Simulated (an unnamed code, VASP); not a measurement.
# ZrAl2Se4S (1T-ZrSSe under alpha-Al2Se3 ferroelectric layer, AB) in two plane-wave programs, part 2 of 2

Wanted: the spread between two codes on one cell, functional and k mesh. Of the first pair: The structure shown is the start of the unnamed-code relaxation below; VASP solves that cell, so the two are compared at the walk's first step.

VASP 6.6.1 and the unnamed code.

So far: Starting point; the unnamed code: relaxation, PBE with D3(BJ).

## (3) VASP: single point, PBE with D3(BJ), start cell, pair 1

Level of this step: PBE with D3(BJ); plane waves and PAW (Se, Zr_sv, S, Al) (VASP).

The same cell, functional, mesh and smearing now go to VASP, with its own data sets.

Lines of VASP's logs that name or quote its potential files are left out.

INCAR reads:

```
SYSTEM = ZrAl2Se4S
PREC = Accurate
ENCUT = 400
EDIFF = 1E-06
NELM = 120
ISMEAR = -1
SIGMA = 0.05
LREAL = .FALSE.
ALGO = Normal
GGA = PE
IVDW = 12
NBANDS = 32
LASPH = .TRUE.
LORBIT = 11
LWAVE = .FALSE.
LCHARG = .FALSE.
ISIF = 2
LDIPOL = .TRUE.
IDIPOL = 3
DIPOL = 0.5 0.5 0.504
LVHAR = .TRUE.
GGA_COMPAT = .FALSE.
EFERMI = MIDGAP
NELMDL = -8
KPAR = 2
```

POSCAR reads:

```
ZrAl2Se4S
1.0
    3.7650000000      0.0000000000      0.0000000000
   -1.8825000000      3.2605860000      0.0000000000
    0.0000000000      0.0000000000     56.9643760000
Se Zr S Al
4 1 1 2
Direct
    0.6666666667      0.3333333333      0.3862062844
    0.3333333333      0.6666666667      0.4977191008
    0.6666666667      0.3333333333      0.5623206511
    0.3333333333      0.6666666667      0.6137937156
    0.0000000000      0.0000000000      0.4173605097
    0.3333333333      0.6666666667      0.4441768659
    0.6666666667      0.3333333333      0.5200135081
    0.0000000000      0.0000000000      0.5918501767
```

KPOINTS reads:

```
Automatic mesh
0
Gamma
12 12 1
0 0 0
```

PAW data sets: Se, Zr_sv, S and Al (PBE family, release 64).

The run is started by

```bash
mpirun -np 2 vasp_std
```

Numbers of over 12 decimals in the logs are rounded to 6 here.

What it wrote:

```text
[banner, memory and clock lines left out]
running    2 mpi-ranks, on    1 nodes
 distrk:  each k-point on    1 cores,    2 groups
 distr:  one band on    1 cores,    1 groups

 POSCAR found type information on POSCAR SeZrS Al
 POSCAR found :  4 types and       8 ions
 LDA part: xc-table for (Slater+PW92), standard interpolation
|                                                                             |
|           W    W    AA    RRRRR   N    N  II  N    N   GGGG   !!!           |
|           W    W   A  A   R    R  NN   N  II  NN   N  G    G  !!!           |
|           W    W  A    A  R    R  N N  N  II  N N  N  G       !!!           |
|           W WW W  AAAAAA  RRRRR   N  N N  II  N  N N  G  GGG   !            |
|           WW  WW  A    A  R   R   N   NN  II  N   NN  G    G                |
|           W    W  A    A  R    R  N    N  II  N    N   GGGG   !!!           |
|                                                                             |
|     One of the lattice vectors is very long (>50 A), but AMIN is rather     |
|     large. This can spoil convergence since charge sloshing might occur     |
|     along the long lattice vector. If problems with convergence are         |
|     observed, try to decrease AMIN to a smaller value (e.g. 0.01).          |
|     Note: This warning only applies if the self-consistency cycle is        |
|     used.                                                                   |
|                                                                             |

 POSCAR, INCAR and KPOINTS ok, starting setup
 FFT: planning ... GRIDC
 FFT: planning ... GRID_SOFT
 FFT: planning ... GRID
 WAVECAR not read
 entering main loop
       N       E                     dE             d eps       ncg     rms          rms(c)
DAV:   1     0.341572302673E+03    0.34157E+03   -0.15165E+04  1456   0.883E+02
DAV:   2     0.742419553735E+01   -0.33415E+03   -0.32385E+03  1760   0.210E+02
DAV:   3    -0.418519133162E+02   -0.49276E+02   -0.48770E+02  1664   0.802E+01
DAV:   4    -0.447278319176E+02   -0.28759E+01   -0.28652E+01  1984   0.185E+01
DAV:   5    -0.448187287593E+02   -0.90897E-01   -0.90848E-01  1848   0.272E+00
DAV:   6    -0.448203907464E+02   -0.16620E-02   -0.16619E-02  1832   0.404E-01
DAV:   7    -0.448204359302E+02   -0.45184E-04   -0.45182E-04  1856   0.651E-02
DAV:   8    -0.448204381307E+02   -0.22006E-05   -0.22002E-05  1856   0.130E-02    0.134E+01
DAV:   9    -0.422271857822E+02    0.25933E+01   -0.73131E+00  1536   0.126E+01    0.736E+00
DAV:  10    -0.423449839102E+02   -0.11780E+00   -0.50979E+00  1696   0.106E+01    0.329E+00
DAV:  11    -0.421264898928E+02    0.21849E+00   -0.87905E-01  1704   0.912E+00    0.152E+00
DAV:  12    -0.421611959222E+02   -0.34706E-01   -0.91319E-01  1768   0.552E+00    0.614E-01
DAV:  13    -0.421129354295E+02    0.48260E-01   -0.11940E-01  1592   0.352E+00    0.382E-01
DAV:  14    -0.421177219719E+02   -0.47865E-02   -0.54945E-02  1576   0.118E+00    0.297E-01
[...]
DAV:  26    -0.421155227376E+02   -0.32618E-04   -0.10118E-06  1120   0.662E-03    0.189E-03
DAV:  27    -0.421155419813E+02   -0.19244E-04   -0.72375E-07  1032   0.461E-03    0.663E-04
DAV:  28    -0.421155462618E+02   -0.42805E-05   -0.17918E-07   976   0.150E-03    0.546E-04
DAV:  29    -0.421155553232E+02   -0.90614E-05   -0.89882E-08   912   0.102E-03    0.396E-04
DAV:  30    -0.421155607480E+02   -0.54248E-05   -0.71141E-08   888   0.831E-04    0.469E-04
DAV:  31    -0.421155622851E+02   -0.15371E-05   -0.22001E-08   872   0.640E-04    0.210E-04
DAV:  32    -0.421155635246E+02   -0.12395E-05   -0.11722E-08   760   0.313E-04    0.158E-04
DAV:  33    -0.421155644732E+02   -0.94860E-06   -0.10368E-08   760   0.392E-04
   1 F= -.44365745E+02 E0= -.44361833E+02  d E =-.782483E-02
```

From OUTCAR (step 3):

```text
ion  position               nearest neighbor table
   1  0.667  0.333  0.386-   5 2.81   5 2.81   5 2.81
   2  0.333  0.667  0.498-   7 2.52   7 2.52   7 2.52
   3  0.667  0.333  0.562-   7 2.41   8 2.75   8 2.75   8 2.75
   4  0.333  0.667  0.614-   8 2.51   8 2.51   8 2.51
   5  0.000  0.000  0.417-   6 2.66   6 2.66   6 2.66   1 2.81   1 2.81   1 2.81
   6  0.333  0.667  0.444-   5 2.66   5 2.66   5 2.66
   7  0.667  0.333  0.520-   3 2.41   2 2.52   2 2.52   2 2.52
   8  0.000  0.000  0.592-   4 2.51   4 2.51   4 2.51   3 2.75   3 2.75   3 2.75

  LATTYP: Found a hexagonal cell.
 ALAT       =     3.7650000000
 C/A-ratio  =    15.1299803453

 Subroutine GETGRP returns: Found  6 space group operations
 (whereof  6 operations were pure point group operations)

The static configuration has the point symmetry C_3v.

 Found     19 irreducible k-points:

   k-points           NKPTS =     19   k-points in BZ     NKDIM =     19   number of bands    NBANDS=     32

   dimension x,y,z NGX =    28 NGY =   28 NGZ =  378
   dimension x,y,z NGXF=    56 NGYF=   56 NGZF=  756

   ENCUT  =  400.0 eV  29.40 Ry    5.42 a.u.   6.14  6.14 92.89*2*pi/ulx,y,z

   NELECT =      48.0000    total number of electrons

 k-points in reciprocal lattice and weights: Automatic mesh
   0.00000000  0.00000000  0.00000000       0.007
   0.08333333  0.00000000  0.00000000       0.042
   0.16666667 -0.00000000  0.00000000       0.042
   0.25000000 -0.00000000  0.00000000       0.042
   0.33333333  0.00000000  0.00000000       0.042
   0.41666667  0.00000000  0.00000000       0.042
   0.50000000 -0.00000000  0.00000000       0.021
   0.08333333  0.08333333  0.00000000       0.042
   0.16666667  0.08333333  0.00000000       0.083
[...]
0.33333333  0.25000000  0.00000000       0.083
   0.33333333  0.33333333  0.00000000       0.014

 dipolmoment           0.000000      0.000000      0.045845 electrons x Angstroem

 average (electrostatic) potential at core
       1 -60.7815       2 -61.5402       3 -60.5870       4 -60.2270       5 -88.0660
       6 -94.4375       7 -84.2950       8 -83.5607

 E-fermi :  -3.0344

 k-point     1 :       0.0000    0.0000    0.0000
  band No.  band energies     occupation
    ...
     20      -3.4803      1.99973
     21      -3.4216      1.99913
     22      -3.4216      1.99913
     23      -3.1588      1.84652
     24      -3.1588      1.84652
     25      -2.2091      0.00000
     26      -2.2091      0.00000
     27      -1.9012      0.00000
     28      -1.0867      0.00000
     29      -0.1743      0.00000
    ...

 k-point     2 :       0.0833    0.0000    0.0000
  band No.  band energies     occupation
    ...
     20      -3.8943      2.00000
     21      -3.6839      2.00000
     22      -3.6138      1.99998
     23      -3.4575      1.99958
     24      -3.1084      1.62897
     25      -2.1904      0.00000
     26      -1.9912      0.00000
     27      -1.7234      0.00000
     28      -0.7458      0.00000
     29       0.1975      0.00000
    ...

 k-point     3 :       0.1667   -0.0000    0.0000
  band No.  band energies     occupation
    ...
     20      -4.0700      2.00000
     21      -4.0497      2.00000
     22      -4.0035      2.00000
     23      -3.9398      2.00000
     24      -3.1380      1.77632
     25      -2.3448      0.00000
     26      -1.5984      0.00000
     27      -1.4215      0.00000
     28      -0.3817      0.00000
     29       0.0090      0.00000
    ...

 Edisp (eV)   -2.25018

  Total      -5.55255    -5.55256    -8.52914    -0.00000     0.00000     0.00000
  in kB     -12.72153   -12.72153   -19.54122    -0.00000     0.00000     0.00000
  external pressure =      -14.99 kB  Pullay stress =        0.00 kB

  energy-cutoff  :      400.00
  volume of cell :      699.30
      direct lattice vectors                 reciprocal lattice vectors
     3.765000000  0.000000000  0.000000000     0.265604250  0.153346668  0.000000000
    -1.882500000  3.260586000  0.000000000     0.000000000  0.306693337  0.000000000
     0.000000000  0.000000000 56.964376000     0.000000000  0.000000000  0.017554831

 POSITION                                       TOTAL-FORCE (eV/Angst)
 -----------------------------------------------------------------------------------
      1.88250      1.08686     22.00000         0.000000      0.000000      1.475665
     -0.00000      2.17372     28.35226        -0.000000      0.000000      1.450071
      1.88250      1.08686     32.03225         0.000000      0.000000     -0.132071
     -0.00000      2.17372     34.96438        -0.000000      0.000000     -0.359972
      0.00000      0.00000     23.77468         0.000000      0.000000     -0.132137
     -0.00000      2.17372     25.30226        -0.000000     -0.000000     -1.783410
      1.88250      1.08686     29.62225         0.000000     -0.000000     -0.125120
      0.00000      0.00000     33.71438        -0.000000      0.000000     -0.393026
 -----------------------------------------------------------------------------------
    total drift:                               -0.000000     -0.000000      0.000308

  FREE ENERGIE OF THE ION-ELECTRON SYSTEM (eV)
  ---------------------------------------------------
  free  energy   TOTEN  =       -44.3657452642 eV

  energy  without entropy=      -44.3579204361  energy(sigma->0) =      -44.36183285

 vacuum level on the upper side and lower side of the slab         3.047         2.372

 total charge
# of ion       s       p       d       tot
------------------------------------------
    1        1.469   2.326   0.022   3.817
    2        1.472   2.361   0.029   3.862
    3        1.453   2.393   0.024   3.871
    4        1.462   2.387   0.026   3.876
    5        2.157   5.995   1.371   9.523
    6        1.349   2.366   0.000   3.715
    7        0.391   0.320   0.000   0.711
    8        0.361   0.304   0.000   0.665
--------------------------------------------------
tot         10.114  18.453   1.473  30.040

[... 3 further parts left out ...]
```

## (4) Differences

Known differences besides the potentials themselves: the unnamed code cuts the interaction across the vacuum, VASP repeats the sheet with a dipole correction (LDIPOL); the data sets hold 88 valence electrons in the unnamed code (on its default PAW (the set named soft_2) files) and 48 in VASP; the cutoff is 420 eV in the unnamed code and 400 eV in VASP. Total energies have different zeros and are not compared.

Forces (eV/Å; atoms numbered as in POSCAR):

```csv
atom,"unnamed code x, y, z","VASP x, y, z"
Se1,"0.000, 0.000, 1.488","0.000, 0.000, 1.476"
Se2,"0.000, 0.000, 1.456","0.000, 0.000, 1.450"
Se3,"0.000, 0.000, -0.135","0.000, 0.000, -0.132"
Se4,"0.000, 0.000, -0.369","0.000, 0.000, -0.360"
Zr5,"0.000, 0.000, -0.136","0.000, 0.000, -0.132"
S6,"0.000, 0.000, -1.789","0.000, 0.000, -1.783"
Al7,"0.000, 0.000, -0.125","0.000, 0.000, -0.125"
Al8,"0.000, 0.000, -0.389","0.000, 0.000, -0.393"
```

The forces differ by 3.8 meV/Å r.m.s., which is 0.7 % of the r.m.s. force of 0.570 eV/Å (both taken over all components). Where the cell holds vacuum, a pressure given here is an average over it and none of the material.

## (5) the unnamed code: relaxation, PBE with D3(BJ)

This run makes the geometry at which the two programs are then compared.

The structure compared here is the end of the unnamed-code relaxation.

This is the run of step 2 again, met here at its other cell.

## (6) VASP: single point, PBE with D3(BJ), relaxed cell, pair 2

The same cell, functional, mesh and smearing now go to VASP, with its own data sets.

Changes to INCAR since step 3:

```diff
@@ -19,3 +19,3 @@
 IDIPOL = 3
-DIPOL = 0.5 0.5 0.504
+DIPOL = 0.5 0.5 0.505
 LVHAR = .TRUE.
```

POSCAR reads:

```
ZrAl2Se4S
1.0
    3.7176099211      0.0000000000      0.0000000000
   -1.8588049605      3.2195446330      0.0000000000
    0.0000000000      0.0000000000     56.9643762401
Se Zr S Al
4 1 1 2
Direct
    0.6666666667      0.3333333333      0.3865053165
    0.3333333333      0.6666666667      0.5025002622
    0.6666666667      0.3333333333      0.5632880716
    0.3333333333      0.6666666667      0.6127179395
    0.0000000000      0.0000000000      0.4152462181
    0.3333333333      0.6666666667      0.4397780169
    0.6666666667      0.3333333333      0.5226162466
    0.0000000000      0.0000000000      0.5907887076
```

KPOINTS is that of step 3.

The run is started by

```bash
mpirun -np 2 vasp_std
```

What it wrote:

```text
[banner, memory and clock lines left out]
running    2 mpi-ranks, on    1 nodes
[...]
LDA part: xc-table for (Slater+PW92), standard interpolation
 [... a notice as in an earlier step ...]

 POSCAR, INCAR and KPOINTS ok, starting setup
[...]
entering main loop
       N       E                     dE             d eps       ncg     rms          rms(c)
DAV:   1     0.340422071763E+03    0.34042E+03   -0.15377E+04  1464   0.885E+02
DAV:   2     0.635596868817E+01   -0.33407E+03   -0.32342E+03  1728   0.207E+02
DAV:   3    -0.424548392844E+02   -0.48811E+02   -0.48352E+02  1728   0.795E+01
DAV:   4    -0.449535068421E+02   -0.24987E+01   -0.24907E+01  1960   0.179E+01
[...]
DAV:  29    -0.425596679423E+02   -0.43361E-05   -0.65440E-08   904   0.120E-03    0.208E-04
DAV:  30    -0.425596700100E+02   -0.20677E-05   -0.28258E-08   896   0.465E-04    0.113E-04
DAV:  31    -0.425596708654E+02   -0.85536E-06   -0.10071E-08   872   0.294E-04
   1 F= -.44879538E+02 E0= -.44876120E+02  d E =-.683583E-02
```

OUTCAR, selected parts (step 6):

```text
 Edisp (eV)   -2.31987

  Total       0.02622     0.02622     0.05820     0.00000     0.00000    -0.00000
  in kB       0.06162     0.06162     0.13677     0.00000     0.00000    -0.00000
  external pressure =        0.09 kB  Pullay stress =        0.00 kB

 POSITION                                       TOTAL-FORCE (eV/Angst)
 -----------------------------------------------------------------------------------
      1.85880      1.07318     22.01703         0.000000      0.000000     -0.020616
     -0.00000      2.14636     28.62461        -0.000000     -0.000000     -0.008902
      1.85880      1.07318     32.08735         0.000000     -0.000000      0.002163
     -0.00000      2.14636     34.90310         0.000000      0.000000      0.011145
      0.00000      0.00000     23.65424         0.000000     -0.000000      0.007954
     -0.00000      2.14636     25.05168        -0.000000      0.000000      0.011470
      1.85880      1.07318     29.77051         0.000000     -0.000000     -0.003208
      0.00000      0.00000     33.65391        -0.000000     -0.000000     -0.000006
 -----------------------------------------------------------------------------------
    total drift:                               -0.000000     -0.000000      0.000212

  FREE ENERGIE OF THE ION-ELECTRON SYSTEM (eV)
  ---------------------------------------------------
  free  energy   TOTEN  =       -44.8795378178 eV

  energy  without entropy=      -44.8727019915  energy(sigma->0) =      -44.87611990

[... 1 part as in an earlier step ...]

[... 2 further parts left out ...]
[key lines of the parts left out:]
E-fermi :  -2.9634
```

## (7) Differences

What differs besides the data sets and the points named for the pairs above, as far as they apply: the data sets hold 88 valence electrons in the unnamed code (on its default PAW (the set named soft_2) files) and 48 in VASP. Total energies have different zeros and are not compared.

The two programs side by side:

```
              quantity  unnamed  VASP  difference
gap on the k mesh (eV)   0.134  0.136      -0.001
```

The largest component of a force difference here is 18 meV/Å. A gap on the mesh is an upper bound, since the band edges may lie between its points. Where the cell holds vacuum, a pressure given here is an average over it and none of the material.

## (8) Summary of results

```json
{
  "r.m.s. force difference (single point, PBE with D3(BJ), start cell, pair 1)": "0.66 % of the r.m.s. force",
  "difference in gap on the k mesh (single point, PBE with D3(BJ), relaxed cell, pair 2)": "-0.0015 eV"
}
```

The r.m.s. force difference is 0.66 % of the r.m.s. force (single point, PBE with D3(BJ), start cell, pair 1), within the 3 % picked in this series as the mark of a large difference. The data sets hold unlike numbers of valence electrons (88 in the unnamed code and 48 in VASP), so part of the differences may come from the potentials. Such differences can come from data sets, numerical settings and the points named under the comparisons, not from the functional's error against experiment.

[Lines on the potential files, build, host, timing and source positions are cut from VASP's logs without a mark.]

[Logs are printed without paths, hosts, clocks, repeated set-up lines and the standing remarks that a program may print on its own settings, such as how far it seeks lower states.]

[Hosts, paths, dates, database ids (printed as entryN), source tags and the programs' standing remarks are cut or masked in the printed files.]

[VASP runs that did not converge can be left out without a line of their own.]
